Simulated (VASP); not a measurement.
Input:

```
CELL_PARAMETERS angstrom
      0.00000     2.23745     2.18463
      2.12432     0.00000     2.18463
      2.12432     2.23745     0.00000
ATOMIC_POSITIONS crystal
  Si 0.00000 0.00000 0.00000
  C  0.23900 0.26100 0.26100
```

The numbers are results of PBE GGA, VASP's PBE PAW potentials (set 64) (plane waves; VASP), not measurements. Settings: 520 eV cut-off, 9×9×9 Γ-centred mesh, Gaussian smearing of 0.050 eV, potentials Si C.

Question: Give the stress tensor in GPa (positive for a compressed cell).

Answer: 
```
 8.63   0.00   0.00
 0.00  -4.16  -2.93
 0.00  -2.93   2.99
```
The pressure is its mean diagonal, 2.49 GPa.

The compound is SiC in the zinc blende structure. The cell was not relaxed at this level, atoms are displaced from their ideal sites.
